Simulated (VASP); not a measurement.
OSZICAR of a VASP run on ZrN (rock salt):

### OSZICAR
```
       N       E                     dE             d eps       ncg     rms          rms(c)
DAV:   1     0.129141824528E+03    0.12914E+03   -0.96487E+03  2496   0.142E+03
DAV:   2    -0.174942088660E+02   -0.14664E+03   -0.13887E+03  2920   0.374E+02
DAV:   3    -0.238522278183E+02   -0.63580E+01   -0.62917E+01  3420   0.754E+01
DAV:   4    -0.240833382030E+02   -0.23111E+00   -0.23098E+00  3320   0.133E+01
DAV:   5    -0.240887976447E+02   -0.54594E-02   -0.54592E-02  3432   0.174E+00    0.273E+01
DAV:   6    -0.210412891237E+02    0.30475E+01   -0.14740E+01  2940   0.328E+01    0.119E+01
DAV:   7    -0.209872277912E+02    0.54061E-01   -0.84756E-01  3332   0.787E+00    0.793E+00
DAV:   8    -0.209694837830E+02    0.17744E-01   -0.14254E-01  2888   0.375E+00    0.110E+00
DAV:   9    -0.209656472978E+02    0.38365E-02   -0.32535E-02  3368   0.124E+00    0.434E-01
DAV:  10    -0.209655529027E+02    0.94395E-04   -0.28934E-03  2888   0.658E-01    0.211E-01
DAV:  11    -0.209655343080E+02    0.18595E-04   -0.19917E-04  2808   0.178E-01    0.411E-02
DAV:  12    -0.209655322974E+02    0.20106E-05   -0.45651E-06  3668   0.236E-02    0.892E-03
DAV:  13    -0.209655323115E+02   -0.14072E-07   -0.57506E-07  2960   0.925E-03
   1 F= -.20965532E+02 E0= -.20965215E+02  d E =-.952936E-03
```

Question: Which electronic solver shows in the log?

Answer: It is blocked Davidson (ALGO = Normal, or the opening steps of other solvers). The INCAR had ALGO = Normal.

Question: Can the final energy be trusted as converged?

Answer: Self-consistency was reached. It stopped with EDIFF = 1E-7, NELM = 100 (AM05 GGA, plane waves, VASP's PBE PAW potentials (set 64)).

The compound is ZrN in the rock salt structure. This cell is one point of a volume scan, at 0.94 of the reference volume. The electron count is odd and the run is not spin-polarised, which forces a metal.
